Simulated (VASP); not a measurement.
A convergence study with VASP on FeO (space group Cm): a few settings are varied, all else stays as given below, so the limit is that of these other settings. The cell's lengths are 1 % over those of the tabulated start and one atom is moved, so it is off equilibrium.

```yaml
crystal:
  lattice:
    - [4.37330, 2.18665, 2.18665]
    - [2.18665, 4.37330, 2.18665]
    - [2.18665, 2.18665, 4.37330]
  atoms:
    - { symbol: Fe, position: [0.00000, 0.00000, 0.00000], spin: 4.0 }
    - { symbol: Fe, position: [0.50000, 0.50000, 0.50000], spin: -4.0 }
    - { symbol: O, position: [0.25000, 0.25000, 0.25000] }
    - { symbol: O, position: [0.77078, 0.74307, 0.74307] }
```

Level of theory: PBE GGA, VASP's PBE PAW potentials (set 64) (plane waves; VASP 6.6.1). The last row used: 500 eV cut-off, 7×7×7 Γ-centred mesh, Gaussian smearing of 0.050 eV, potentials Fe O.

```csv
setting,E (eV/atom),pressure (GPa),largest force (eV/Å),plane waves
"ENCUT = 400, PREC = Normal",-7.4453,-13.54,0.251,775
"ENCUT = 500, PREC = Normal",-7.4378,-8.48,0.256,1078
"ENCUT = 600, PREC = Normal",___,___,0.256,1425
"ENCUT = 700, PREC = Normal",___,___,___,1780
"ENCUT = 500, PREC = Accurate",-7.4377,-8.49,0.256,1078
```

Complete the blanks.

- ENCUT = 700, PREC = Normal, E (eV/atom): -7.4399
- ENCUT = 700, PREC = Normal, pressure (GPa): -8.61
- ENCUT = 700, PREC = Normal, largest force (eV/Å): 0.257
- ENCUT = 600, PREC = Normal, E (eV/atom): -7.4386
- ENCUT = 600, PREC = Normal, pressure (GPa): -8.60

Left out are rungs that failed or repeat a setting and relaxations that didn't move; long series are thinned to 24 rows.

The structure was generated: FeO was put into an ordered model structure (space group no. 225), which need not be its known phase. The cell was not relaxed at this level, it is distorted from the ideal structure. The spin order is the one that the start imposed; others were not tried in this run.
